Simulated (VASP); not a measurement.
Here is the system:

```
As
1.0
    3.09548    -1.78845    -0.12521
    3.09548     1.78845    -0.12521
    2.18191     0.00000     2.83470
As
2
Direct
  0.25025   0.25025   0.25025
  0.74975   0.74975   0.74975
```

Level of theory: PBE GGA, VASP's PBE PAW potentials (set 64) (plane waves; VASP 6.6.1). Numerical set-up: 500 eV cut-off, 12×12×12 Γ-centred mesh, first-order Methfessel-Paxton smearing of 0.10 eV, potentials As.

Energy and stress use the plane-wave basis of the starting cell.

Question: The ions, cell shape and volume at an external pressure of 45.0 GPa are relaxed. Which structure does the run end with?

Answer: 
```
As
1.0
    3.02849    -1.74974    -0.12249
    3.02849     1.74974    -0.12249
    2.13469     0.00000     2.77334
As
2
Direct
  0.25025   0.25025   0.25025
  0.74975   0.74975   0.74975
```
Space group Pm-3m (221), at a tolerance of 0.03 Å.

Question: How do energy and volume change from the first to the last step?

Answer: The energy (σ→0) changes by +237.4 meV/atom and the volume by -6.4 %, in 4 ionic steps.

```csv
step,E(σ→0) (eV),max force (eV/Å),pressure (GPa),volume (Å³)
1,-8.4644,0.001,30.01,32.36
2,-6.0367,0.051,99.80,25.78
3,-8.0162,0.016,44.07,30.40
4,-7.9897,0.016,44.89,30.31
```

This is As in the two-atom rhombohedral cell of the a7 structure, but the atoms sit almost exactly on simple cubic sites at the start and at the end. This run relaxes it under an external pressure of 45 GPa. Symmetry was kept, so distortions that lower it aren't found.
